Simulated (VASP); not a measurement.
```yaml
crystal:
  lattice:
    - [0.00000, 2.96820, 2.96820]
    - [2.96820, 0.00000, 2.96820]
    - [2.96820, 2.96820, 0.00000]
  atoms:
    - { symbol: Cd, position: [0.00000, 0.00000, 0.00000] }
    - { symbol: S, position: [0.25000, 0.25000, 0.25000] }
```

The base run (VASP): PBE GGA, plane waves, VASP's PBE PAW potentials (set 64). Numerical set-up: 400 eV cut-off, 7×7×7 Γ-centred mesh, Gaussian smearing of 0.050 eV, potentials Cd S.

One setting is varied; ΔE counts from the most expensive setting. The base run took about 6 core-seconds. Costs are core time on shared hosts, one run each; read them as rough ratios.

The pressure holds a Pulay error that is large at the lowest cut-offs and small at the highest, but it doesn't fall steadily: the pressure at 325 eV lies closer to that at 675 eV than the one at 375 eV does.

```csv
setting,cost over the base run,electronic steps,ΔE (meV/atom),pressure (GPa)
ENCUT = 150,…,13,…,…
ENCUT = 200,within a factor of 2,13,348.9,-49.80
base run,reference,14,1.4,-0.36
ENCUT = 425,within a factor of 2,14,0.9,-0.23
ENCUT = 325,within a factor of 2,14,2.2,-0.13
ENCUT = 375,within a factor of 2,14,2.0,-0.43
ENCUT = 450,within a factor of 2,14,0.4,-0.11
ENCUT = 675,about 2 times,14,0.0,0.02
```

### Question
Complete the blanks.

### Answer

- ENCUT = 150, cost over the base run: about 1/2
- ENCUT = 150, ΔE (meV/atom): 4149.5
- ENCUT = 150, pressure (GPa): -257.72

Left out are runs that failed, have no time on record or changed the cell.

The compound is CdS in the zinc blende structure, a metastable form; wurtzite is the usual one. The cell was not relaxed at this level.
